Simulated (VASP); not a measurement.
These are r2SCAN meta-GGA, VASP's PBE PAW potentials (set 64) (plane waves; VASP 6.6.1) values and carry that method's errors.

A VASP calculation is set up with these files.

### KPOINTS
```
Automatic mesh
0
Gamma
10 10 1
0 0 0
```

### POSCAR
```
Mg(001) slab
1
    3.1853243133     0.0000000000     0.0000000000
   -1.5926621567     2.7585722250     0.0000000000
    0.0000000000     0.0000000000    24.8781246299
Mg
4
Direct
  0.6666670000   0.3333330000   0.3462820000
  0.6666670000   0.3333330000   0.5512390000
  0.3333330000   0.6666670000   0.4487610000
  0.3333330000   0.6666670000   0.6537180000
```

INCAR:
```
SYSTEM = Mg(001) slab
PREC = Normal
ENCUT = 400
EDIFF = 1E-5
NELM = 100
ALGO = Normal
LREAL = .FALSE.
LASPH = .TRUE.
ISMEAR = 1
SIGMA = 0.1
METAGGA = R2SCAN
LMIXTAU = .TRUE.
LWAVE = .TRUE.
LCHARG = .FALSE.
NELMIN = 4
LDIPOL = .TRUE.
IDIPOL = 3
DIPOL = 0.5 0.5 0.5
IBRION = 2
ISIF = 2
NSW = 50
EDIFFG = -0.03
```

POTCAR, in this order: Mg (PBE.64 set). Program: vasp_std.

What VASP printed:

OUTCAR:
```
 ion  position               nearest neighbor table
   1  0.667  0.333  0.346-   3 3.14   3 3.14   3 3.14
   2  0.667  0.333  0.551-   3 3.14   3 3.14   3 3.14   4 3.14   4 3.14   4 3.14
   3  0.333  0.667  0.449-   2 3.14   2 3.14   2 3.14   1 3.14   1 3.14   1 3.14
   4  0.333  0.667  0.654-   2 3.14   2 3.14   2 3.14
  LATTYP: Found a hexagonal cell.
 ALAT       =     3.1853243133
 C/A-ratio  =     7.8102328626
 Subroutine PRICEL returns:
 Original cell was already a primitive cell.
 Subroutine GETGRP returns: Found 12 space group operations
The static configuration has the point symmetry D_3d.
The dynamic configuration has the point symmetry D_3d.
 Subroutine INISYM returns: Found 12 space group operations
 Subroutine IBZKPT returns following result:
 Found     14 irreducible k-points:

 Following reciprocal coordinates:
            Coordinates               Weight
  0.000000  0.000000  0.000000      1.000000
  0.100000 -0.000000  0.000000      6.000000
  0.200000 -0.000000  0.000000      6.000000
  0.300000  0.000000  0.000000      6.000000
  0.400000  0.000000  0.000000      6.000000
  0.500000  0.000000  0.000000      3.000000
  0.100000  0.100000  0.000000      6.000000
  0.200000  0.100000  0.000000     12.000000
  0.300000  0.100000  0.000000     12.000000
  0.400000  0.100000  0.000000     12.000000
  0.200000  0.200000  0.000000      6.000000
  0.300000  0.200000  0.000000     12.000000
  0.400000  0.200000  0.000000      6.000000
  0.300000  0.300000  0.000000      6.000000
   k-points           NKPTS =     14   k-points in BZ     NKDIM =     14   number of bands    NBANDS=      8
   number of dos      NEDOS =    301   number of ions     NIONS =      4
   total plane-waves  NPLWV =  32256
   dimension x,y,z NGX =    16 NGY =   16 NGZ =  126
   dimension x,y,z NGXF=    32 NGYF=   32 NGZF=  252
   ions per type =               4
   PREC   = normal    normal or accurate (medium, high low for compatibility)
   ISTART =      0    job   : 0-new  1-cont  2-samecut
   ICHARG =      2    charge: 1-file 2-atom 10-const
   ISPIN  =      1    spin polarized calculation?
   LNONCOLLINEAR =      F non collinear calculations
   LSORBIT =      F    spin-orbit coupling
   INIWAV =      1    electr: 0-lowe 1-rand  2-diag
   ENCUT  =  400.0 eV  29.40 Ry    5.42 a.u.   5.19  5.19 40.57*2*pi/ulx,y,z
   NELM   =    100;   NELMIN=  4; NELMDL= -5     # of ELM steps
   EDIFF  = 0.1E-04   stopping-criterion for ELM
   LREAL  =      F    real-space projection
   NLSPLINE    = F    spline interpolate recip. space projectors
   LMAXMIX     =    2 max onsite mixed and CHGCAR
   VOSKOWN=      0    Vosko Wilk Nusair interpolation
   EDIFFG = -.3E-01   stopping-criterion for IOM
   NSW    =     50    number of steps for IOM
   NBLOCK =      1;   KBLOCK =     50    inner block; outer block
   IBRION =      2    ionic relax: 0-MD 1-quasi-New 2-CG
   NFREE  =      1    steps in history (QN), initial steepest desc. (CG)
   ISIF   =      2    stress and relaxation
   ISYM   =      2    0-nonsym 1-usesym 2-fastsym
   TEIN   =    0.0    initial temperature
   TEBEG  =    0.0;   TEEND  =   0.0 temperature during run
   SMASS  =  -3.00    Nose mass-parameter (am)
   PSTRESS=    0.0 pullay stress
   NELECT =       8.0000    total number of electrons
   EFERMI =   0.00;   METHOD = LEGACY
   ISMEAR =     1;   SIGMA  =   0.10  broadening in eV -4-tet -1-fermi 0-gaus
   IALGO  =     38    algorithm
   LDIAG  =      T    sub-space diagonalisation (order eigenvalues)
   IMIX   =      4    mixing-type and parameters
     AMIX     =   0.40;   BMIX     =  1.00
     AMIX_MAG =   1.60;   BMIX_MAG =  1.00
     AMIN     =   0.10
   METAGGA = R2SCAN    functional components
   VOSKOWN =     0    Vosko Wilk Nusair interpolation
...
```

### OSZICAR
```
...
DAV:  12    -0.159897859762E+02    0.31949E-01   -0.20653E-03   264   0.345E-01    0.206E-02
DAV:  13    -0.159747078969E+02    0.15078E-01   -0.48965E-04   264   0.139E-01    0.197E-02
DAV:  14    -0.159319717093E+02    0.42736E-01   -0.64464E-03   232   0.575E-01    0.909E-03
DAV:  15    -0.159356120800E+02   -0.36404E-02   -0.14931E-04   240   0.918E-02    0.100E-02
DAV:  16    -0.159375352040E+02   -0.19231E-02   -0.20865E-05   296   0.348E-02    0.988E-03
DAV:  17    -0.159285757466E+02    0.89595E-02   -0.50772E-04   240   0.162E-01    0.978E-03
DAV:  18    -0.159156010665E+02    0.12975E-01   -0.16045E-03   224   0.292E-01    0.109E-02
DAV:  19    -0.159161720760E+02   -0.57101E-03   -0.47055E-05   296   0.585E-02    0.122E-02
DAV:  20    -0.159137712897E+02    0.24008E-02   -0.25478E-04   224   0.163E-01    0.131E-02
DAV:  21    -0.159135983285E+02    0.17296E-03   -0.21902E-05   312   0.498E-02    0.129E-02
DAV:  22    -0.159153991458E+02   -0.18008E-02   -0.24749E-04   224   0.161E-01    0.137E-02
DAV:  23    -0.159156883251E+02   -0.28918E-03   -0.33127E-05   288   0.362E-02    0.107E-02
DAV:  24    -0.159149102131E+02    0.77811E-03   -0.41147E-05   224   0.470E-02    0.681E-03
DAV:  25    -0.159134691404E+02    0.14411E-02   -0.20154E-03   224   0.265E-01    0.825E-03
DAV:  26    -0.159127934707E+02    0.67567E-03   -0.52584E-04   224   0.201E-01    0.383E-03
DAV:  27    -0.159128265463E+02   -0.33076E-04   -0.64020E-04   224   0.254E-01    0.256E-03
DAV:  28    -0.159124706455E+02    0.35590E-03   -0.20055E-05   320   0.433E-02    0.375E-03
DAV:  29    -0.159127383538E+02   -0.26771E-03   -0.28378E-05   224   0.552E-02    0.335E-03
DAV:  30    -0.159135374658E+02   -0.79911E-03   -0.89109E-04   224   0.182E-01    0.178E-03
DAV:  31    -0.159135992035E+02   -0.61738E-04   -0.65739E-05   272   0.914E-02    0.230E-03
DAV:  32    -0.159136017249E+02   -0.25214E-05   -0.44492E-06   240   0.254E-02
   1 F= -.15913602E+02 E0= -.15913259E+02  d E =-.159136E+02
       N       E                     dE             d eps       ncg     rms          rms(c)
DAV:   1    -0.159148885792E+02   -0.12894E-02   -0.45084E-03   224   0.455E-01    0.125E-02
DAV:   2    -0.159149191501E+02   -0.30571E-04   -0.33621E-04   240   0.161E-01    0.634E-03
DAV:   3    -0.159150006058E+02   -0.81456E-04   -0.63286E-05   240   0.841E-02    0.413E-03
DAV:   4    -0.159151689502E+02   -0.16834E-03   -0.47464E-05   240   0.822E-02    0.166E-03
DAV:   5    -0.159152146053E+02   -0.45655E-04   -0.33227E-05   240   0.774E-02    0.688E-04
DAV:   6    -0.159152213214E+02   -0.67161E-05   -0.49360E-06   288   0.285E-02
   2 F= -.15915221E+02 E0= -.15914826E+02  d E =-.161960E-02
       N       E                     dE             d eps       ncg     rms          rms(c)
DAV:   1    -0.159191710230E+02   -0.39564E-02   -0.40709E-02   224   0.134E+00    0.388E-02
DAV:   2    -0.159185931990E+02    0.57782E-03   -0.29975E-03   240   0.320E-01    0.194E-02
DAV:   3    -0.159192027760E+02   -0.60958E-03   -0.53652E-04   240   0.193E-01    0.118E-02
DAV:   4    -0.159193779577E+02   -0.17518E-03   -0.19585E-04   224   0.138E-01    0.437E-03
DAV:   5    -0.159194330296E+02   -0.55072E-04   -0.46640E-05   256   0.751E-02    0.186E-03
DAV:   6    -0.159194558661E+02   -0.22836E-04   -0.93853E-06   296   0.345E-02    0.665E-04
DAV:   7    -0.159194561288E+02   -0.26275E-06   -0.38527E-06   280   0.228E-02
   3 F= -.15919456E+02 E0= -.15918977E+02  d E =-.585440E-02
       N       E                     dE             d eps       ncg     rms          rms(c)
DAV:   1    -0.159249368360E+02   -0.54810E-02   -0.16138E-01   224   0.268E+00    0.720E-02
DAV:   2    -0.159249227744E+02    0.14062E-04   -0.95232E-03   264   0.578E-01    0.357E-02
DAV:   3    -0.159255498135E+02   -0.62704E-03   -0.13756E-03   240   0.310E-01    0.224E-02
DAV:   4    -0.159258495023E+02   -0.29969E-03   -0.49967E-04   224   0.175E-01    0.743E-03
DAV:   5    -0.159258810839E+02   -0.31582E-04   -0.91382E-05   272   0.790E-02    0.364E-03
DAV:   6    -0.159259005560E+02   -0.19472E-04   -0.24121E-05   272   0.484E-02    0.106E-03
DAV:   7    -0.159258924018E+02    0.81542E-05   -0.77576E-06   264   0.301E-02
   4 F= -.15925892E+02 E0= -.15925506E+02  d E =-.122907E-01
       N       E                     dE             d eps       ncg     rms          rms(c)
DAV:   1    -0.159232708230E+02    0.26297E-02   -0.62628E-01   224   0.527E+00    0.109E-01
DAV:   2    -0.159293877132E+02   -0.61169E-02   -0.18570E-02   280   0.988E-01    0.650E-02
DAV:   3    -0.159295374186E+02   -0.14971E-03   -0.34598E-03   224   0.394E-01    0.285E-02
DAV:   4    -0.159290135100E+02    0.52391E-03   -0.62893E-04   272   0.227E-01    0.137E-02
DAV:   5    -0.159293443347E+02   -0.33082E-03   -0.36028E-04   232   0.176E-01    0.568E-03
DAV:   6    -0.159293373611E+02    0.69736E-05   -0.13697E-04   272   0.104E-01    0.231E-03
DAV:   7    -0.159293040574E+02    0.33304E-04   -0.25553E-05   272   0.545E-02    0.170E-03
DAV:   8    -0.159293586924E+02   -0.54635E-04   -0.20795E-05   256   0.407E-02    0.119E-03
DAV:   9    -0.159293445548E+02    0.14138E-04   -0.11306E-05   224   0.345E-02    0.853E-04
DAV:  10    -0.159293698934E+02   -0.25339E-04   -0.41821E-06   240   0.213E-02    0.517E-04
DAV:  11    -0.159293713295E+02   -0.14361E-05   -0.78586E-06   232   0.263E-02
   5 F= -.15929371E+02 E0= -.15928778E+02  d E =-.157696E-01
       N       E                     dE             d eps       ncg     rms          rms(c)
DAV:   1    -0.159292560691E+02    0.11382E-03   -0.62505E-02   224   0.166E+00    0.332E-02
DAV:   2    -0.159296778097E+02   -0.42174E-03   -0.19719E-03   288   0.318E-01    0.202E-02
DAV:   3    -0.159299005154E+02   -0.22271E-03   -0.21028E-04   248   0.940E-02    0.101E-02
DAV:   4    -0.159299591179E+02   -0.58603E-04   -0.55729E-05   256   0.538E-02    0.318E-03
DAV:   5    -0.159299685552E+02   -0.94373E-05   -0.32333E-05   264   0.473E-02
   6 F= -.15929969E+02 E0= -.15929542E+02  d E =-.163668E-01
       N       E                     dE             d eps       ncg     rms          rms(c)
DAV:   1    -0.159324780710E+02   -0.25190E-02   -0.23443E-02   240   0.109E+00    0.246E-02
DAV:   2    -0.159320974529E+02    0.38062E-03   -0.11594E-03   224   0.250E-01    0.131E-02
DAV:   3    -0.159324595574E+02   -0.36210E-03   -0.11020E-04   240   0.950E-02    0.789E-03
DAV:   4    -0.159326250956E+02   -0.16554E-03   -0.81670E-05   232   0.101E-01    0.163E-03
DAV:   5    -0.159326882569E+02   -0.63161E-04   -0.26423E-05   272   0.591E-02    0.120E-03
DAV:   6    -0.159326958827E+02   -0.76258E-05   -0.89057E-06   240   0.367E-02
   7 F= -.15932696E+02 E0= -.15932280E+02  d E =-.272733E-02
       N       E                     dE             d eps       ncg     rms          rms(c)
DAV:   1    -0.159348929455E+02   -0.22047E-02   -0.20945E-01   248   0.327E+00    0.714E-02
DAV:   2    -0.159347688570E+02    0.12409E-03   -0.83920E-03   240   0.683E-01    0.396E-02
DAV:   3    -0.159356263219E+02   -0.85746E-03   -0.83260E-04   264   0.262E-01    0.219E-02
DAV:   4    -0.159364081716E+02   -0.78185E-03   -0.51117E-04   240   0.225E-01    0.509E-03
DAV:   5    -0.159365119266E+02   -0.10375E-03   -0.17647E-04   240   0.147E-01    0.310E-03
DAV:   6    -0.159365176254E+02   -0.56988E-05   -0.26663E-05   264   0.568E-02
   8 F= -.15936518E+02 E0= -.15935946E+02  d E =-.654907E-02
       N       E                     dE             d eps       ncg     rms          rms(c)
DAV:   1    -0.159365557059E+02   -0.43779E-04   -0.21811E-03   272   0.329E-01    0.789E-03
DAV:   2    -0.159365435699E+02    0.12136E-04   -0.11012E-04   248   0.853E-02    0.400E-03
DAV:   3    -0.159365526389E+02   -0.90690E-05   -0.17004E-05   240   0.483E-02    0.257E-03
DAV:   4    -0.159365579786E+02   -0.53398E-05   -0.16336E-05   240   0.430E-02
   9 F= -.15936558E+02 E0= -.15935957E+02  d E =-.658942E-02
```

**OUTCAR**
```
------------------------ aborting loop because EDIFF is reached ----------------------------------------
  FORCE on cell =-STRESS in cart. coord.  units (eV):
  Direction    XX          YY          ZZ          XY          YZ          ZX
  --------------------------------------------------------------------------------------
  Total       -1.8430932     -1.8430938     -0.1270890      0.0000000      0.0000000      0.0000000
  in kB      -13.5083475    -13.5083519     -0.9314572      0.0000000      0.0000000      0.0000000
  external PRESSURE =      -9.3160522 kB  Pullay stress =       0.0000000 kB
  volume of cell :      218.60
      direct lattice vectors                 reciprocal lattice vectors
     3.185324313  0.000000000  0.000000000     0.313939776  0.181253184  0.000000000
    -1.592662157  2.758572225  0.000000000     0.000000000  0.362506369  0.000000000
     0.000000000  0.000000000 24.878124630     0.000000000  0.000000000  0.040195956
 POSITION                                       TOTAL-FORCE (eV/Angst)
 -----------------------------------------------------------------------------------
      1.59266      0.91952      8.45404         0.000000      0.000000      0.023939
      1.59266      0.91952     13.76390         0.000000     -0.000000      0.025866
     -0.00000      1.83905     11.11423        -0.000000      0.000000     -0.025866
     -0.00000      1.83905     16.42408        -0.000000     -0.000000     -0.023939
 -----------------------------------------------------------------------------------
    total drift:                                0.000000     -0.000000      0.000000
  FREE ENERGIE OF THE ION-ELECTRON SYSTEM (eV)
  ---------------------------------------------------
  free  energy   TOTEN  =       -15.9365579786 eV

  energy  without entropy=      -15.9347561984  energy(sigma->0) =      -15.93595739

 reached required accuracy - stopping structural energy minimisation
```
(Selected blocks of OUTCAR.)

### CONTCAR
```
Mg(001) slab
   1.00000000000000
     3.1853243133000002    0.0000000000000000    0.0000000000000000
    -1.5926621567000001    2.7585722250000000    0.0000000000000000
     0.0000000000000000    0.0000000000000000   24.8781246299000003
  Mg
     4
Direct
     0.6666669999999968    0.3333330000000032    0.3398182593596272
     0.6666669999999968    0.3333330000000032    0.5532530335355016
     0.3333330000000032    0.6666669999999968    0.4467469664644984
     0.3333330000000032    0.6666669999999968    0.6601817406403728
```

The cell is a thin slab with vacuum, built from Mg (hcp): (001) face.
